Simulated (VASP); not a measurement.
Calculation: PBEsol GGA, VASP's PBE PAW potentials (set 64) (plane waves; VASP). For the alloy's cell: Settings: 520 eV cut-off, 4×8×5 Γ-centred mesh, tetrahedra with Blöchl corrections, potentials In_d N Al.

```json
[
 {"end member": "AlN (wurtzite)", "E (eV/atom)": "-7.8281", "V (Å³/atom)": "10.46", "gap (eV)": "4.11"},
 {"end member": "InN (wurtzite)", "E (eV/atom)": "-5.7896", "V (Å³/atom)": "15.48", "gap (eV)": "0.00"}
]
```

An ordered cell with a fraction 0.75 of the second end member relaxes to

Space group Pm (No. 6); a = 5.548 Å, b = 3.413 Å, c = 5.956 Å, α = γ = 90.00°, β = 90.26°

```json
[
 {"atom": "In", "site": "1a", "symmetry": "m", "x": "0.4978", "y": "0.0000", "z": "0.3428"},
 {"atom": "In", "site": "1b", "symmetry": "m", "x": "0.9997", "y": "0.5000", "z": "0.1649"},
 {"atom": "In", "site": "1b", "symmetry": "m", "x": "0.4969", "y": "0.5000", "z": "0.8248"},
 {"atom": "N", "site": "1a", "symmetry": "m", "x": "0.1095", "y": "0.0000", "z": "0.3629"},
 {"atom": "N", "site": "1b", "symmetry": "m", "x": "0.6129", "y": "0.5000", "z": "0.1635"},
 {"atom": "N", "site": "1b", "symmetry": "m", "x": "0.1020", "y": "0.5000", "z": "0.8058"},
 {"atom": "N", "site": "1a", "symmetry": "m", "x": "0.6562", "y": "0.0000", "z": "0.6697"},
 {"atom": "Al", "site": "1a", "symmetry": "m", "x": "0.9970", "y": "0.0000", "z": "0.6655"}
]
```

Unless said otherwise, spin-orbit coupling is left out, though it shifts the bands of the heavy elements here.

### Question
Estimate the mixing energy, the deviation from a linear volume and the gap.

### Answer
Its energy is -6.2478 eV/atom, so the mixing energy is 51 meV/atom. The volume of 14.10 Å³/atom lies -0.9 % from the linear mean. The cell is gapped, 0.36 eV.
